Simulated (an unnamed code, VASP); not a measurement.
## Cross-check of MnO2 (1T-MnO2 monolayer) between VASP and the unnamed code

Wanted: the spread between two codes on one cell, functional and k mesh. Of the first pair: The structure shown is the start of the unnamed-code relaxation below; VASP solves that cell, so the two are compared at the walk's first step.

Calculated with the unnamed code; plane waves, with VASP 6.6.1 beside it; PBE with D3(BJ).

## 1. The starting structure

The cell holds 3 atoms: 2 O and 1 Mn. Cell: a = 2.784 Å, b = 2.784 Å, c = 35.241 Å, α = 90.0°, β = 90.0°, γ = 120.0°. Vacuum lies along c.

## 2. The unnamed code: relaxation, PBE with D3(BJ)

The unnamed code runs on its default PAW (the set named soft_2) files.

The two programs are compared at the cell with which this relaxation starts, whose forces are those of its first step.

input.yaml reads:

```yaml
crystal:
  lattice:
    - [2.783753, 0.0, 0.0]
    - [-1.3918765, 2.4108008159, 0.0]
    - [0.0, 0.0, 35.2407170856]
  atoms:
    - { symbol: O, position: [0.6666666667, 0.3333333333, 0.4696272201] }
    - { symbol: Mn, position: [0.0, 0.0, 0.5], spin: 4.0 }
    - { symbol: O, position: [0.3333333333, 0.6666666667, 0.5303727799] }
  periodic: [true, true, false]
magnetization:
  spin_polarized: true
kpoints:
  mp_grid: { grid: [12, 12, 1] }
hamiltonian:
  xc: pbe
  dispersion: d3bj
scf:
  occupations: { method: fermi_dirac, width: 0.05 }
  convergence: { dr2_threshold: 1.0e-09 }
relax:
  f_tol: 0.004
  max_steps: 90
  cell: {}
output:
  write_potential: true
  write_density: true
  volumetric_format: npy
```

Started as:

```sh
dft run input.yaml --threads 2 --pin off --max-ram 3072MiB --backend cpu --events-out ev --progress --plain --runs-dir out
```

Numbers of over 12 decimals in the logs are rounded to 6 here.

Output:

```text
Warning: relax.cell: scf.convergence.dr2_threshold = 1e-9 eV is looser than the 2.03531942183e-10 eV advised for a relaxation that steers and ends on the stress (1e-10 eV for each atom of the cell: 3, times the square of relax.cell.stress_2d_tol = 0.05 N/m over 12.1 Å (the atoms' height at the walk's start and 5 Å past either face), 4.118e-2 GPa, over a crystal's default 0.05). What an SCF threshold leaves in a stress goes as its square root, and in the free energy as the threshold itself, and one threshold admits the most on a small cell: [figures from the program's tests cut] Set scf.convergence.dr2_threshold to 2.03531942183e-10 eV or tighter. [rest of the remark cut]
Engine: dft, x86_64-unknown-linux-gnu
Pseudopotentials: kind: paw
Pseudopotential: O, paw, valence charge 6, recommended cutoff 420 eV (normal), O.paw
Pseudopotential: Mn, paw, valence charge 15, recommended cutoff 420 eV (normal), Mn.paw
Functional definition: PBE
  parameter kappa = 0.804
  parameter beta = 0.066725
  exchange = pbe_x(kappa = kappa, mu = beta*pi^2/3)
  correlation = pbe_c(beta = beta)
Crystal: 3 atoms, lattice volume = 236.503 Å³
Basis set: ecut = 420 eV, 4689 PW (Γ), exchange–correlation on 40×40×480 points (8 copies of the dense FFT grid, shifted against one another)
Bands: 20, of which v1, the nominal top of the filled ones, is band 14 counted from 1 (13 counted from 0)
Symmetry: 12 space group operations
Space group: P-3m1 (ITA 164), of the structure as read, at distance tolerance 6.2e-5 Å
Magnetic group: BNS 164.85 (UNI 1315), of the structure as read, at distance tolerance 6.2e-5 Å
k-points: 19 of 144
Non-local potential: O, projectors of the file, l = 0: 2, l = 1: 2, l = 2: 1
Non-local potential: Mn, projectors of the file, l = 0: 3, l = 1: 2, l = 2: 3, l = 3: 1
PAW form: soft (Blöchl's): semilocal exchange-correlation on the pseudo side does not see the compensation charge
PAW one-centre angular grid: O, 110 points (default); XC on 64 Gauss nodes
PAW one-centre angular grid: Mn, 590 points (default); XC on 64 Gauss nodes
Initial density: superposition of atomic densities (neutral atoms: chi_scale 0, normalization atom)
Starting moments: Σ|m| = 4 μB on 1 of 3 sites
Initial wavefunctions: pseudopotential atomic-orbital guess
Functional: x = pbe(κ = 0.804, μ = 0.219515), c = pbe(β = 0.066725)
SCF iter   1: F=—  HF=-5036.960836 eV  |F-HF|=—  |Δ(HF+E_count)|=         —  Δρ=5.19e-2 (↑5.19e-2 ↓3.31e-2)  dr2=1.42e1  dr2_m=7.90e-1  M=3.000 μB ∫|m|=3.249 μB  β_m=0.30  ethr=3.10e-3  ⟨swp⟩=13.3  Hψ=6484  notcnv=0
Mixer restart at iter 1: flushing history
preconditioner: auto → Resta (q_TF=auto, 1.900 Å⁻¹)  ε∞=1.5  [insulator: Δε(μ)=1.998 eV  Ē_g=14.361 eV  σ=0.050 eV  W_gap=1.00  n_scr=20 (ndim 8)  ℏωp=10.5 eV  f_vac=0.842  D(μ)=0.00/eV (n_scr^D=0)  ε∞_Penn≈1.5  vacuum switching on, ρ_ref=1.5e-2 e/Å³]
spin=Collinear: Resta preconditioning applied to the charge; magnetization (m = ρ↑ − ρ↓) channel mixes plain (no charge-response kernel on spin).
SCF iter   2: F=—  HF=-5032.827248 eV  |F-HF|=—  |Δ(HF+E_count)|=    4.13e0  Δρ=1.44e-2 (↑1.42e-2 ↓1.44e-2)  dr2=7.47e-1  dr2_m=1.45e-1  M=3.000 μB ∫|m|=3.396 μB  β_m=0.29  ethr=3.10e-3  ⟨swp⟩=5.6  Hψ=2699  notcnv=0  defer=61
SCF iter   3: F=—  HF=-5033.238368 eV  |F-HF|=—  |Δ(HF+E_count)|=   4.11e-1  Δρ=9.90e-3 (↑9.90e-3 ↓9.42e-3)  dr2=1.55e-1  dr2_m=1.19e-1  M=3.000 μB ∫|m|=3.305 μB  β_m=0.59  ethr=2.77e-3  ⟨swp⟩=3.7  Hψ=1864  notcnv=0  defer=61
SCF iter   4: F=—  HF=-5033.752971 eV  |F-HF|=—  |Δ(HF+E_count)|=         —  Δρ=6.90e-3 (↑2.94e-3 ↓6.90e-3)  dr2=5.75e-2  dr2_m=5.02e-2  M=3.000 μB ∫|m|=3.062 μB  β_m=0.59  ethr=5.72e-4  ⟨swp⟩=4.9  Hψ=2250  notcnv=0  defer=62
SCF iter   5: F=—  HF=-5033.784875 eV  |F-HF|=—  |Δ(HF+E_count)|=   3.19e-2  Δρ=3.20e-3 (↑3.20e-3 ↓2.74e-3)  dr2=1.54e-3  dr2_m=1.82e-2  M=3.000 μB ∫|m|=3.034 μB  β_m=0.79  ethr=2.13e-4  ⟨swp⟩=4.2  Hψ=1819  notcnv=0  defer=64
SCF iter   6: F=—  HF=-5033.787391 eV  |F-HF|=—  |Δ(HF+E_count)|=   2.52e-3  Δρ=9.49e-4 (↑9.49e-4 ↓7.18e-4)  dr2=9.27e-5  dr2_m=1.50e-3  M=3.000 μB ∫|m|=3.027 μB  β_m=0.90  ethr=5.69e-6  ⟨swp⟩=3.6  Hψ=2043  notcnv=0  defer=65
SCF iter   7: F=—  HF=-5033.787626 eV  |F-HF|=—  |Δ(HF+E_count)|=   2.34e-4  Δρ=2.42e-4 (↑1.16e-4 ↓2.42e-4)  dr2=2.88e-4  dr2_m=1.46e-5  M=3.000 μB ∫|m|=3.026 μB  β_m=0.81  ethr=3.43e-7  ⟨swp⟩=4.1  Hψ=1849  notcnv=0  defer=66
[...]
iter 1 solved again at ethr=9.03e-8 eV; its pass at ethr=3.10e-3 eV (dr2=2.44e-5 eV) is discarded
SCF iter   1: F=—  HF=-5033.970420 eV  |F-HF|=—  |Δ(HF+E_count)|=         —  Δρ=1.49e-5 (↑1.49e-5 ↓1.43e-5)  dr2=1.08e-7  dr2_m=4.54e-9  M=3.000 μB ∫|m|=3.041 μB  β_m=0.65  ethr=9.03e-8  ⟨swp⟩=6.5  Hψ=9700  notcnv=0
preconditioner: auto → Resta (q_TF=auto, 1.882 Å⁻¹)  ε∞=1.7  [insulator: Δε(μ)=1.094 eV  Ē_g=12.499 eV  σ=0.050 eV  W_gap=1.00  n_scr=20 (ndim 8)  ℏωp=10.2 eV  f_vac=0.858  D(μ)=0.00/eV (n_scr^D=0)  ε∞_Penn≈1.7  vacuum switching on, ρ_ref=1.1e-2 e/Å³]
spin=Collinear: Resta preconditioning applied to the charge; magnetization (m = ρ↑ − ρ↓) channel mixes plain (no charge-response kernel on spin).
SCF iter   2: F=—  HF=-5033.970772 eV  |F-HF|=—  |Δ(HF+E_count)|=   3.52e-4  Δρ=5.29e-6 (↑5.29e-6 ↓5.07e-6)  dr2=3.10e-8  dr2_m=7.50e-10  M=3.000 μB ∫|m|=3.041 μB  β_m=0.52  ethr=4.01e-10  ⟨swp⟩=4.1  Hψ=2029  notcnv=0
SCF iter   3: F=—  HF=-5033.970825 eV  |F-HF|=—  |Δ(HF+E_count)|=   5.30e-5  Δρ=2.62e-6 (↑2.62e-6 ↓2.50e-6)  dr2=3.45e-9  dr2_m=1.67e-10  M=3.000 μB ∫|m|=3.041 μB  β_m=0.56  ethr=1.15e-10  ⟨swp⟩=3.4  Hψ=1482  notcnv=0
SCF iter   4: F=—  HF=-5033.970862 eV  |F-HF|=—  |Δ(HF+E_count)|=   3.74e-5  Δρ=2.51e-7 (↑2.51e-7 ↓1.92e-7)  dr2=1.18e-10  dr2_m=1.13e-11  M=3.000 μB ∫|m|=3.041 μB  β_m=0.53  ethr=1.28e-11  ⟨swp⟩=4.1  Hψ=1798  notcnv=0  defer=1
iter 5 met the thresholds in force, and the SCF goes on: an eigenvalue changes by 5.91 meV, over its tolerance of 0.05 meV (output.eigenvalues, Limitations)
SCF iter   5: F=-5033.970863 eV  HF=-5033.970863 eV  |F-HF|=2.35e-8  |Δ(HF+E_count)|=   9.24e-7  Δρ=9.42e-8 (↑6.93e-8 ↓9.42e-8)  dr2=7.18e-11  dr2_m=1.36e-12  M=3.000 μB ∫|m|=3.041 μB  β_m=0.77  ethr=1.00e-12  ⟨swp⟩=17.4  Hψ=6374  notcnv=0
iter 6 met the thresholds in force, and the SCF goes on: an eigenvalue changes by 0.12 meV, over its tolerance of 0.05 meV (output.eigenvalues, Limitations)
SCF iter   6: F=-5033.970863 eV  HF=-5033.970863 eV  |F-HF|=5.75e-10  |Δ(HF+E_count)|=   2.31e-8  Δρ=1.67e-8 (↑1.67e-8 ↓8.72e-9)  dr2=1.16e-12  dr2_m=5.76e-14  M=3.000 μB ∫|m|=3.041 μB  β_m=1.00  ethr=1.00e-12  ⟨swp⟩=9.4  Hψ=4684  notcnv=0
Mixer restart at iter 6: flushing history
SCF iter   7: F=-5033.970863 eV  HF=-5033.970863 eV  |F-HF|=7.91e-11  |Δ(HF+E_count)|=  4.44e-10  Δρ=6.37e-8 (↑6.37e-8 ↓6.25e-8)  dr2=3.89e-11  dr2_m=8.73e-14  M=3.000 μB ∫|m|=3.041 μB  ethr=1.00e-12  ⟨swp⟩=8.9  Hψ=4656  notcnv=0
SCF 8 converged in 7 iterations: F = -5033.970863 eV  dr2 = 3.89e-11
relax step   8: F+E_penalty+E_count = -5033.97086334 eV  Δ(F+E_penalty+E_count) = -6.529e-4 eV  max|allowed force component| = 1.330e-4 eV/Å  Δτ_max = 0.0000 Å  P = +0.032 N/m  Ω = 250.833 Å³  fix = [c, alpha, beta]  reactions: c +0.000 N/m  stress off target by 3.15e-2 N/m on what of the cell is left free  SCF on the basis re-selected at this cell (its energy is not comparable with the rows above)  (7 SCF iters)
basis re-selected at this cell: Δ(F+E_penalty+E_count) = -6.529e-4 eV, ΔP = +0.006 N/m vs the last step (what re-selecting the basis moved, of the pressure what is left beyond the Pulay correction that the steps carried, after the strain that the cell walked since its last selection, with what the two solves' SCF thresholds leave and, on support functions, any second-order correction that the steps lacked; it is no m [...]
WARN: The output density's exchange-correlation potential varies sharply where the density is thin. Do not read a vacuum level from v_tot or v_xc, or from such a field of the output density. On a cell that repeats whose density bears no net charge and no dipole along the vacuum's axis use v_es (v_loc + v_h of the components); under efield.dipole_correction with no amplitude use v_es + v_field, which holds any externa [...]
SCF converged after 7 iterations
an eigenvalue changed by more than its tolerance at an iteration that met the thresholds in force, so the SCF went on 2 times, its first undamped step at iteration 6: the last check found none over its tolerance
Magnetization: 3.0000 μB (15.0000 up, 12.0000 down)
Absolute magnetization: 3.0421 μB (∫|ρ↑−ρ↓|, with the PAW one-centre terms)
Spin contamination: 0.0350 ħ² per cell (⟨S²⟩ above its minimum at these occupations)
Per-site moments (μB) at R_I (Å): [(0.046180, 0.789001), (2.507157, 0.789001), (0.046180, 0.789001)]
Free energy (F): -5033.970863 eV
Harris-Foulkes:  -5033.970863 eV  (|F-HF|=7.91e-11)
Internal energy: -5033.970862 eV  (E = F + TS)
E sigma→0 (E₀):  -5033.970863 eV
Entropy (-TS):   -0.000001 eV (-0.000 meV/atom)
Fermi energy:    -7.126467 eV
--- Per-component energies (eV) ---
  E_band       = -777.512118
  E_kinetic    = 648.281011
  E_local      = -76016.432363  (includes V_loc(G=0)·N_el)
  E_nonlocal   = 333.673469
  E_hartree    = 37474.772131
  E_xc         = -260.340882
  E_vxc        = -332.594505  (∫ρ·V_xc dr)
  E_paw        = -1610.757666  (= ΣΔE_a)
  E_vpaw       = -359.989284  (= ΣTr[D̂ρ^β])
  E_aug_tail   = 0.004810  (compensation charges beyond the density's cutoff)
  E_ewald      = 34397.094005
  E_disp       = -0.265378  (pairwise vdW)
  E_smearing   = -0.000001  (= −TS)
  E_closure    = -0.000000  (closes the sum)
  Σ components = -5033.970863   (vs F -5033.970863, Δ=0.00e0)
--- Forces (eV/Å), atoms counted from 1 ---
  atom   1  O      0.00000000     0.00000000    -0.00013298
  atom   2  Mn     0.00000000     0.00000000     0.00000000
  atom   3  O      0.00000000    -0.00000000     0.00013298
  max |Σ_I F_I| component: 1.85e-17 eV/Å
--- 2D stress c σ (N/m, compression-positive) ---
        0.031535       0.000000      -0.000000
        0.000000       0.031535      -0.000000
       -0.000000      -0.000000       0.000000
  P = ½ c Tr σ = 0.0315 N/m
--- Band table (eV; the first three rows and the last of 38) ---
  k-point 0 ↑: bands = [... 10 lower, -9.8877, -9.3107, -8.9037, -8.9037, -7.7626, -4.6334, -4.6334, -0.9177, ... 2 higher]
  k-point 1 ↑: bands = [... 10 lower, -10.1235, -9.1523, -8.9449, -8.7145, -7.7221, -4.8655, -4.6855, -0.6918, ... 2 higher]
  k-point 2 ↑: bands = [... 10 lower, -10.5213, -9.0879, -8.7370, -8.4692, -7.7376, -5.3774, -4.7970, -0.0826, ... 2 higher]
  k-point 18 ↓: bands = [... 10 lower, -10.2588, -10.2231, -6.2623, -5.4686, -5.4686, -3.9885, -3.9885, 6.1054, ... 2 higher]
  the weakly bound empty levels are not read free of the cell's end (no_gap_told)
--- Relaxed structure (6 steps of the walk, 6 accepted, 2 SCFs on fresh bases) ---
  F+E_penalty+E_count = -5033.97086334 eV   max|allowed force component| = 1.330e-4 eV/Å   (the final SCF, on the basis selected at the relaxed cell)
  cell:  # Å, volume = 250.8329 Å³
    - [2.866847, 0.0, 0]
    - [-1.433424, 2.482763, 0]
    - [0, 0, 35.2407170856]
  atoms:
    - { symbol: O, position: [0.666667, 0.333333, 0.472798] }
    - { symbol: Mn, position: [0, 0, 0.5] }
    - { symbol: O, position: [0.333333, 0.666667, 0.527202] }
```

Elapsed: 45 s, on 2 threads of Intel Xeon Platinum 8375C at 2.90GHz (Ice Lake), shared host; peak memory 0.66 GiB.

[end of part 1 of 2]

[Lines on the potential files, build, host, timing and source positions are cut from VASP's logs without a mark.]

[Logs are printed without paths, hosts, clocks, repeated set-up lines and the standing remarks that a program may print on its own settings, such as how far it seeks lower states.]

[Hosts, paths, dates, database ids (printed as entryN), source tags and the programs' standing remarks are cut or masked in the printed files.]

[VASP runs that did not converge can be left out without a line of their own.]
